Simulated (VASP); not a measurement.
**BaTiO3: convergence with the SCF threshold and PAW data sets**

Aim: find what the SCF threshold and PAW data sets change for BaTiO3, and what they cost. The series runs use PBE. The SCF threshold tried: EDIFF = 0.01; EDIFF = 0.001; EDIFF = 1E-04; EDIFF = 1E-05; EDIFF = 1E-06; EDIFF = 1E-08. The PAW data sets tried: minimal 64: Ba_sv Ti O; recommended 64: Ba_sv Ti_sv O; recommended 54: Ba_sv Ti_sv O; materialsproject 64: Ba_sv Ti_pv O; gw 64: Ba_sv_GW Ti_sv_GW O_GW; hard 64: Ba_sv Ti_sv O_h; soft 64: Ba_sv Ti_sv O_s. The start is a cell from a database of measured crystal structures.

Main program and level: VASP 6.6.1; PBE; plane waves and PAW (Ba_sv, Ti_sv, O), in the first sound run; inputs show where later runs differ.

The database entry behind the starting cell differs from later determinations by our own check (c/a about 0.6 % short), so it need not match the best structure at ambient conditions.

## 1. Starting point

The structure is tetragonal, space group P4mm (No. 99). The conventional cell has a = 4.000 Å, b = 4.000 Å, c = 4.018 Å, α = 90.00°, β = 90.00°, γ = 90.00°. Nearest to Ba lie 12 O at 2.79 to 2.88 Å. Nearest to Ti lie 6 O at 1.89 to 2.13 Å. O has 2 Ti at 1.89 to 2.13 Å and 4 Ba at 2.83 Å nearest. O has 2 Ti at 2.00 Å and 4 Ba at 2.79 to 2.88 Å nearest. Farther neighbours and most contacts between anions are not listed.

As a file:

```cif
data_structure
_symmetry_space_group_name_H-M 'P4mm'
_symmetry_Int_Tables_number 99
_cell_length_a 3.9998
_cell_length_b 3.9998
_cell_length_c 4.0180
_cell_angle_alpha 90.000
_cell_angle_beta 90.000
_cell_angle_gamma 90.000
_cell_volume 64.28
loop_
_atom_site_label
_atom_site_type_symbol
_atom_site_symmetry_multiplicity
_atom_site_Wyckoff_symbol
_atom_site_fract_x
_atom_site_fract_y
_atom_site_fract_z
_atom_site_occupancy
Ba1 Ba 1 a 0.00000 0.00000 0.00000 1
Ti1 Ti 1 b 0.50000 0.50000 0.49000 1
O1 O 1 b 0.50000 0.50000 0.01900 1
O2 O 2 c 0.50000 0.00000 0.51700 1
```

## 2. SCF threshold: EDIFF = 0.01

EDIFF stops the electronic loop; forces need it tighter than energies do. PBE, the usual starting point, adds the gradient of the density.

File INCAR:

```
SYSTEM = BaTiO3
PREC = Accurate
ENCUT = 520
EDIFF = 0.01
NELM = 100
ISMEAR = -1
SIGMA = 0.05
LREAL = .FALSE.
ALGO = Normal
GGA = PE
NBANDS = 26
LASPH = .TRUE.
LORBIT = 11
LWAVE = .FALSE.
LCHARG = .FALSE.
KPAR = 4
ISIF = 2
```

File POSCAR:

```
BaTiO3
1.0
    3.9998000000      0.0000000000      0.0000000000
    0.0000000000      3.9998000000      0.0000000000
    0.0000000000      0.0000000000      4.0180000000
Ba Ti O
1 1 3
Direct
    0.0000000000      0.0000000000      0.0000000000
    0.5000000000      0.5000000000      0.4900000000
    0.5000000000      0.5000000000      0.0190000000
    0.5000000000      0.0000000000      0.5170000000
    0.0000000000      0.5000000000      0.5170000000
```

File KPOINTS:

```
Automatic mesh
0
Gamma
6 6 6
0 0 0
```

Potentials, in the order of the species: Ba_sv, Ti_sv and O (PBE family, release 64).

The run is started by

```bash
$ mpirun -np 4 vasp_std
```

The log of the run:

```text
[banner, memory and clock lines left out]
running    4 mpi-ranks, on    1 nodes
 distrk:  each k-point on    1 cores,    4 groups
 distr:  one band on    1 cores,    1 groups

 POSCAR found type information on POSCAR BaTiO
 POSCAR found :  3 types and       5 ions
 LDA part: xc-table for (Slater+PW92), standard interpolation
 POSCAR, INCAR and KPOINTS ok, starting setup
 FFT: planning ... GRIDC
 FFT: planning ... GRID_SOFT
 FFT: planning ... GRID
 WAVECAR not read
 entering main loop
       N       E                     dE             d eps       ncg     rms          rms(c)
DAV:   1     0.448138084451E+03    0.44814E+03   -0.21127E+04  2080   0.167E+03
DAV:   2    -0.194123791130E+01   -0.45008E+03   -0.43556E+03  2416   0.454E+02
DAV:   3    -0.487193698233E+02   -0.46778E+02   -0.46491E+02  2946   0.143E+02
DAV:   4    -0.508210481235E+02   -0.21017E+01   -0.20984E+01  3056   0.270E+01
DAV:   5    -0.508927440993E+02   -0.71696E-01   -0.71683E-01  2890   0.366E+00    0.231E+01
DAV:   6    -0.401280349216E+02    0.10765E+02   -0.65524E+01  3032   0.718E+01    0.991E+00
DAV:   7    -0.401424622530E+02   -0.14427E-01   -0.11335E+01  2764   0.244E+01    0.659E+00
DAV:   8    -0.399676818874E+02    0.17478E+00   -0.79432E-01  2706   0.817E+00    0.318E+00
DAV:   9    -0.399976229603E+02   -0.29941E-01   -0.29244E-01  2886   0.432E+00    0.124E+00
DAV:  10    -0.399832939477E+02    0.14329E-01   -0.81170E-02  2556   0.308E+00    0.428E-01
DAV:  11    -0.399819442813E+02    0.13497E-02   -0.53205E-03  1474   0.642E-01
   1 F= -.39981944E+02 E0= -.39981944E+02  d E =-.113776E-08
```

Run time: 13 s. Hardware: 4 MPI ranks of AMD EPYC 7R43, shared host; peak memory 0.73 GiB.

Lines that name or quote the potential files are left out of all logs, and their timing lines are given in words.

From OUTCAR (step 2):

```text
ion  position               nearest neighbor table
   1  0.000  0.000  0.000-   4 2.79   5 2.79   5 2.79   4 2.79   3 2.83   3 2.83   3 2.83   3 2.83
                             4 2.88   5 2.88   5 2.88   4 2.88   2 3.45   2 3.45   2 3.45   2 3.45
   2  0.500  0.500  0.490-   3 1.89   4 2.00   5 2.00   4 2.00   5 2.00   3 2.13   1 3.45   1 3.45
                             1 3.45   1 3.45   1 3.49   1 3.49   1 3.49   1 3.49
   3  0.500  0.500  0.019-   2 1.89   2 2.13   1 2.83   1 2.83   1 2.83   1 2.83
   4  0.500  0.000  0.517-   2 2.00   2 2.00   1 2.79   1 2.79   1 2.88   1 2.88
   5  0.000  0.500  0.517-   2 2.00   2 2.00   1 2.79   1 2.79   1 2.88   1 2.88

  LATTYP: Found a simple tetragonal cell.
 ALAT       =     3.9998000000
 C/A-ratio  =     1.0045502275

 Subroutine GETGRP returns: Found  8 space group operations
 (whereof  8 operations were pure point group operations)

The static configuration has the point symmetry C_4v.

 Found     40 irreducible k-points:

   k-points           NKPTS =     40   k-points in BZ     NKDIM =     40   number of bands    NBANDS=     26

   dimension x,y,z NGX =    30 NGY =   30 NGZ =   30
   dimension x,y,z NGXF=    60 NGYF=   60 NGZF=   60

   ENCUT  =  520.0 eV  38.22 Ry    6.18 a.u.   7.44  7.44  7.47*2*pi/ulx,y,z

   NELECT =      40.0000    total number of electrons

 k-points in reciprocal lattice and weights: Automatic mesh
   0.00000000  0.00000000  0.00000000       0.005
   0.16666667  0.00000000  0.00000000       0.019
   0.33333333  0.00000000  0.00000000       0.019
   0.50000000  0.00000000  0.00000000       0.009
   0.16666667  0.16666667  0.00000000       0.019
   0.33333333  0.16666667  0.00000000       0.037
   0.50000000  0.16666667  0.00000000       0.019
   0.33333333  0.33333333  0.00000000       0.019
   0.50000000  0.33333333  0.00000000       0.019
[...]
0.50000000  0.33333333  0.50000000       0.019
   0.50000000  0.50000000  0.50000000       0.005

 average (electrostatic) potential at core
       1 -32.8808       2 -76.9061       3 -69.7532       4 -69.6474       5 -69.6474

 E-fermi :   4.7586

 k-point     1 :       0.0000    0.0000    0.0000
  band No.  band energies     occupation
    ...
     16       2.6271      2.00000
     17       2.7173      2.00000
     18       3.5488      2.00000
     19       3.5634      2.00000
     20       3.5634      2.00000
     21       5.6263      0.00000
     22       5.8426      0.00000
     23       5.8426      0.00000
     24       7.8214      0.00000
     25       7.9175      0.00000
    ...

 k-point     2 :       0.1667    0.0000    0.0000
  band No.  band energies     occupation
    ...
     16       2.3827      2.00000
     17       2.5199      2.00000
     18       3.0060      2.00000
     19       3.3467      2.00000
     20       3.4410      2.00000
     21       5.8690      0.00000
     22       6.1458      0.00000
     23       6.1994      0.00000
     24       7.8924      0.00000
     25       8.5243      0.00000
    ...

 k-point     3 :       0.3333    0.0000    0.0000
  band No.  band energies     occupation
    ...
     16       2.0936      2.00000
     17       2.1145      2.00000
     18       2.3092      2.00000
     19       3.0402      2.00000
     20       3.1393      2.00000
     21       5.9403      0.00000
     22       6.9720      0.00000
     23       6.9844      0.00000
     24       7.8903      0.00000
     25       9.3986      0.00000
    ...

  Total        1.2550922      1.2550922      1.6245407      0.0000000      0.0000000      0.0000000
  in kB       31.2823768     31.2823768     40.4906441      0.0000000      0.0000000      0.0000000
  external PRESSURE =      34.3517992 kB  Pullay stress =       0.0000000 kB

  energy-cutoff  :      520.00
  volume of cell :       64.28
      direct lattice vectors                 reciprocal lattice vectors
     3.999800000  0.000000000  0.000000000     0.250012501  0.000000000  0.000000000
     0.000000000  3.999800000  0.000000000     0.000000000  0.250012501  0.000000000
     0.000000000  0.000000000  4.018000000     0.000000000  0.000000000  0.248880040

 POSITION                                       TOTAL-FORCE (eV/Angst)
 -----------------------------------------------------------------------------------
      0.00000      0.00000      0.00000         0.000000     -0.000000      0.069843
      1.99990      1.99990      1.96882        -0.000000     -0.000000     -0.101840
      1.99990      1.99990      0.07634        -0.000000      0.000000      0.266076
      1.99990      0.00000      2.07731        -0.000000     -0.000000     -0.117040
      0.00000      1.99990      2.07731        -0.000000     -0.000000     -0.117040
 -----------------------------------------------------------------------------------
    total drift:                                0.000000      0.000000      0.010494

  FREE ENERGIE OF THE ION-ELECTRON SYSTEM (eV)
  ---------------------------------------------------
  free  energy   TOTEN  =       -39.9819442813 eV

  energy  without entropy=      -39.9819442801  energy(sigma->0) =      -39.98194428

 total charge
# of ion       s       p       d       tot
------------------------------------------
    1        2.008   5.652   0.330   7.990
    2        2.213   6.268   1.721  10.202
    3        1.566   3.469   0.000   5.035
    4        1.563   3.469   0.000   5.032
    5        1.563   3.469   0.000   5.032
--------------------------------------------------
tot          8.913  22.326   2.050  33.290

[... 3 further parts left out ...]
```

The gap is read on the k-mesh alone, so it is an upper bound where the band edges lie off the mesh. Harder data sets than Ba_sv exist (the GW ones), and pressures, volumes and forces can shift noticeably with them.

Numbers from this step:

| Quantity | Value |
| --- | --- |
| SCF cycles | 11 |
| electrons | 40 |
| bands | 26 |
| irreducible k-points | 40 |
| symmetry operations | 8 |
| free energy (TOTEN) | -39.98 eV |
| Fermi energy | 4.759 eV |
| pressure | 3.435 GPa |
| metallic | no |
| valence top at k | 0.5, 0.5, 0.5 |
| conduction bottom at k | 0, 0, 0 |
| least direct gap at k | 0, 0, 0 |
| gap on the k-mesh | 1.773 eV |
| least direct gap on the k-mesh | 2.063 eV |

The series starts at -7.9964 eV an atom and 3.44 GPa, after 11 cycles in 13 s.

## 3. SCF threshold: EDIFF = 0.001

INCAR, as its differences from that of step 2:

```diff
@@ -3,3 +3,3 @@
 ENCUT = 520
-EDIFF = 0.01
+EDIFF = 0.001
 NELM = 100
```

POSCAR is that of step 2.

KPOINTS is that of step 2.

The run is started by

```bash
$ mpirun -np 4 vasp_std
```

The log of the run:

```text
[... set-up lines as in an earlier step ...]
 entering main loop
       N       E                     dE             d eps       ncg     rms          rms(c)
[... 9 cycles as in an earlier step ...]
DAV:  10    -0.399833074040E+02    0.14316E-01   -0.81306E-02  2620   0.308E+00    0.431E-01
DAV:  11    -0.399820940767E+02    0.12133E-02   -0.66942E-03  2732   0.644E-01    0.632E-02
DAV:  12    -0.399820923639E+02    0.17128E-05   -0.34833E-04  1326   0.147E-01
   1 F= -.39982092E+02 E0= -.39982092E+02  d E =-.107306E-08
```

Elapsed: 15 s, on 4 MPI ranks; peak memory 0.7 GiB.

From OUTCAR (step 3):

```text
  Total        1.2643640      1.2643640      1.6501613      0.0000000      0.0000000      0.0000000
  in kB       31.5134705     31.5134705     41.1292217      0.0000000      0.0000000      0.0000000
  external PRESSURE =      34.7187209 kB  Pullay stress =       0.0000000 kB

 POSITION                                       TOTAL-FORCE (eV/Angst)
 -----------------------------------------------------------------------------------
      0.00000      0.00000      0.00000        -0.000000     -0.000000      0.074082
      1.99990      1.99990      1.96882        -0.000000     -0.000000     -0.109422
      1.99990      1.99990      0.07634         0.000000      0.000000      0.265044
      1.99990      0.00000      2.07731        -0.000000     -0.000000     -0.114852
      0.00000      1.99990      2.07731        -0.000000     -0.000000     -0.114852
 -----------------------------------------------------------------------------------
    total drift:                                0.000000      0.000000      0.000052

  FREE ENERGIE OF THE ION-ELECTRON SYSTEM (eV)
  ---------------------------------------------------
  free  energy   TOTEN  =       -39.9820923639 eV

  energy  without entropy=      -39.9820923629  energy(sigma->0) =      -39.98209236

[... 2 parts as in an earlier step ...]

[... 1 further part left out ...]
[key lines of the parts left out:]
E-fermi :   4.7600
```

Against the run before the energy moves by -0.03 meV an atom and the pressure by +0.04 GPa, after 12 cycles in 15 s.

## 4. SCF threshold: EDIFF = 1E-04

INCAR, as its differences from that of step 3:

```diff
@@ -3,3 +3,3 @@
 ENCUT = 520
-EDIFF = 0.001
+EDIFF = 1E-04
 NELM = 100
```

POSCAR is that of step 3.

KPOINTS is that of step 3.

The run is started by

```bash
$ mpirun -np 4 vasp_std
```

The log of the run:

```text
[... set-up lines as in an earlier step ...]
 entering main loop
       N       E                     dE             d eps       ncg     rms          rms(c)
[... 10 cycles as in an earlier step ...]
DAV:  11    -0.399821052947E+02    0.12021E-02   -0.68068E-03  3118   0.644E-01    0.628E-02
DAV:  12    -0.399820949788E+02    0.10316E-04   -0.31709E-04  2122   0.129E-01
   1 F= -.39982095E+02 E0= -.39982095E+02  d E =-.107373E-08
```

Elapsed: 16 s, on 4 MPI ranks; peak memory 0.74 GiB; 59 s of CPU time.

Parts of OUTCAR (step 4):

```text
  Total        1.2728261      1.2728261      1.6568353      0.0000000      0.0000000      0.0000000
  in kB       31.7243820     31.7243820     41.2955675      0.0000000      0.0000000      0.0000000
  external PRESSURE =      34.9147772 kB  Pullay stress =       0.0000000 kB

 POSITION                                       TOTAL-FORCE (eV/Angst)
 -----------------------------------------------------------------------------------
      0.00000      0.00000      0.00000        -0.000000     -0.000000      0.074881
      1.99990      1.99990      1.96882         0.000000      0.000000     -0.111238
      1.99990      1.99990      0.07634        -0.000000      0.000000      0.266903
      1.99990      0.00000      2.07731        -0.000000     -0.000000     -0.115273
      0.00000      1.99990      2.07731        -0.000000     -0.000000     -0.115273
 -----------------------------------------------------------------------------------
    total drift:                                0.000000      0.000000     -0.002838

  FREE ENERGIE OF THE ION-ELECTRON SYSTEM (eV)
  ---------------------------------------------------
  free  energy   TOTEN  =       -39.9820949788 eV

  energy  without entropy=      -39.9820949778  energy(sigma->0) =      -39.98209498

[... 2 parts as in an earlier step ...]

[... 1 further part left out ...]
[key lines of the parts left out:]
E-fermi :   4.7581
```

Against the run before the energy stays within 0.01 meV an atom; the pressure moves by +0.02 GPa, after 12 cycles in 16 s.

## 5. SCF threshold: EDIFF = 1E-05

INCAR, as its differences from that of step 4:

```diff
@@ -3,3 +3,3 @@
 ENCUT = 520
-EDIFF = 1E-04
+EDIFF = 1E-05
 NELM = 100
```

POSCAR is that of step 4.

KPOINTS is that of step 4.

The run is started by

```bash
$ mpirun -np 4 vasp_std
```

The log of the run:

```text
[... set-up lines as in an earlier step ...]
 entering main loop
       N       E                     dE             d eps       ncg     rms          rms(c)
[... 11 cycles as in an earlier step ...]
DAV:  12    -0.399820959451E+02    0.93496E-05   -0.32675E-04  2586   0.129E-01    0.382E-02
DAV:  13    -0.399820620688E+02    0.33876E-04   -0.20659E-04  2596   0.153E-01    0.100E-02
DAV:  14    -0.399820646961E+02   -0.26273E-05   -0.22914E-05  2072   0.354E-02
   1 F= -.39982065E+02 E0= -.39982065E+02  d E =-.115803E-08
```

Run time: 19 s. Hardware: 4 MPI ranks; peak memory 0.73 GiB.

From OUTCAR (step 5):

```text
  Total        1.5751120      1.5751120      1.9515684      0.0000000      0.0000000      0.0000000
  in kB       39.2586658     39.2586658     48.6416021      0.0000000      0.0000000      0.0000000
  external PRESSURE =      42.3863113 kB  Pullay stress =       0.0000000 kB

 POSITION                                       TOTAL-FORCE (eV/Angst)
 -----------------------------------------------------------------------------------
      0.00000      0.00000      0.00000         0.000000     -0.000000      0.075263
      1.99990      1.99990      1.96882        -0.000000      0.000000     -0.117389
      1.99990      1.99990      0.07634        -0.000000     -0.000000      0.274867
      1.99990      0.00000      2.07731        -0.000000     -0.000000     -0.116370
      0.00000      1.99990      2.07731        -0.000000     -0.000000     -0.116370
 -----------------------------------------------------------------------------------
    total drift:                                0.000000      0.000000      0.000562

  FREE ENERGIE OF THE ION-ELECTRON SYSTEM (eV)
  ---------------------------------------------------
  free  energy   TOTEN  =       -39.9820646961 eV

  energy  without entropy=      -39.9820646949  energy(sigma->0) =      -39.98206470

[... 2 parts as in an earlier step ...]

[... 1 further part left out ...]
[key lines of the parts left out:]
E-fermi :   4.7475
```

Against the run before the energy moves by +0.01 meV an atom and the pressure by +0.75 GPa, after 14 cycles in 19 s.

## 6. SCF threshold: EDIFF = 1E-06

INCAR, as its differences from that of step 5:

```diff
@@ -3,3 +3,3 @@
 ENCUT = 520
-EDIFF = 1E-05
+EDIFF = 1E-06
 NELM = 100
```

POSCAR is that of step 5.

KPOINTS is that of step 5.

The run is started by

```bash
$ mpirun -np 4 vasp_std
```

The log of the run:

```text
[... set-up lines as in an earlier step ...]
 entering main loop
       N       E                     dE             d eps       ncg     rms          rms(c)
[... 13 cycles as in an earlier step ...]
DAV:  14    -0.399820649308E+02   -0.28620E-05   -0.25260E-05  3160   0.354E-02    0.738E-03
DAV:  15    -0.399820656377E+02   -0.70695E-06   -0.53897E-06  2258   0.183E-02
   1 F= -.39982066E+02 E0= -.39982066E+02  d E =-.117670E-08
```

It took 21 s on 4 MPI ranks; peak memory 0.74 GiB.

Parts of OUTCAR (step 6):

```text
  Total        1.5702922      1.5702922      1.9476019      0.0000000      0.0000000      0.0000000
  in kB       39.1385363     39.1385363     48.5427405      0.0000000      0.0000000      0.0000000
  external PRESSURE =      42.2732710 kB  Pullay stress =       0.0000000 kB

 POSITION                                       TOTAL-FORCE (eV/Angst)
 -----------------------------------------------------------------------------------
      0.00000      0.00000      0.00000         0.000000      0.000000      0.075563
      1.99990      1.99990      1.96882         0.000000     -0.000000     -0.118370
      1.99990      1.99990      0.07634         0.000000     -0.000000      0.275317
      1.99990      0.00000      2.07731         0.000000      0.000000     -0.116255
      0.00000      1.99990      2.07731        -0.000000      0.000000     -0.116255
 -----------------------------------------------------------------------------------
    total drift:                                0.000000      0.000000     -0.000123

  FREE ENERGIE OF THE ION-ELECTRON SYSTEM (eV)
  ---------------------------------------------------
  free  energy   TOTEN  =       -39.9820656377 eV

  energy  without entropy=      -39.9820656365  energy(sigma->0) =      -39.98206564

[... 2 parts as in an earlier step ...]

[... 1 further part left out ...]
[key lines of the parts left out:]
E-fermi :   4.7516
```

Against the run before the energy stays within 0.01 meV an atom; the pressure moves by -0.01 GPa, after 15 cycles in 21 s.

[end of part 1 of 3]

[Lines on the potential files, build, host, timing and source positions are cut from VASP's logs without a mark.]

[Logs are printed without paths, hosts, clocks, repeated set-up lines and the standing remarks that a program may print on its own settings, such as how far it seeks lower states.]

[Hosts, paths, dates, database ids (printed as entryN), source tags and the programs' standing remarks are cut or masked in the printed files.]

[A measured line is paired with the nearest computed mode of its activity, which favours agreement.]

[In band tables of VASP the shares of atoms and orbitals are scaled to a sum of 1 inside the atoms' spheres.]
